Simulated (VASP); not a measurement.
The system is TlS.

```
CELL_PARAMETERS angstrom
0.00000 2.92866 2.92866
2.92866 0.00000 2.92866
2.92866 2.92866 0.00000
ATOMIC_POSITIONS crystal
Tl 0.00000 0.00000 0.00000
S 0.50000 0.50000 0.50000
```

The cell was built by a generator and needn't be a form met in nature.

* Program: VASP 6.6.1
* Task: relaxation of cell and atoms
* Functional: LDA
* Potentials or basis: VASP PAW LDA potentials, release 64 (Tl_d, S)
* Cutoff: 600 eV
* k mesh: 6 × 6 × 6
* Occupations: fermi-dirac, width 0.05 eV
* Spin: no spin polarisation

At the start: pressure -4.8 GPa; volume 25.12 Å³/atom.

Q: How do energy, volume and symmetry change on relaxing?

A: Over 3 steps the energy falls by 37.0 meV/atom and the volume is 22.87 Å³/atom (-9.0 %); space group Fm-3m (No. 225, to 0.05 Å).

Step by step:
| step | energy change (eV) | largest force (eV/Å) | pressure (GPa) | volume (Å³) |
| --- | --- | --- | --- | --- |
| 1 | 0.0000 | 0.0000 | -4.79 | 50.24 |
| 2 | -0.0712 | 0.0000 | 1.15 | 44.97 |
| 3 | -0.0740 | 0.0000 | 0.04 | 45.73 |

Final structure:
```yaml
crystal:
  lattice:
    - [0.00000, 2.83838, 2.83838]
    - [2.83838, 0.00000, 2.83838]
    - [2.83838, 2.83838, 0.00000]
  atoms:
    - { symbol: Tl, position: [0.00000, 0.00000, 0.00000] }
    - { symbol: S, position: [0.50000, 0.50000, 0.50000] }
```

The LDA cell relaxation behind this (2 atoms in its input) took 21 s (wall time) on one MPI rank of Intel Xeon Platinum 8488C (Sapphire Rapids). Command: `mpirun -np 1 vasp_std > vasp.out`. The host was shared, so the time is rough.
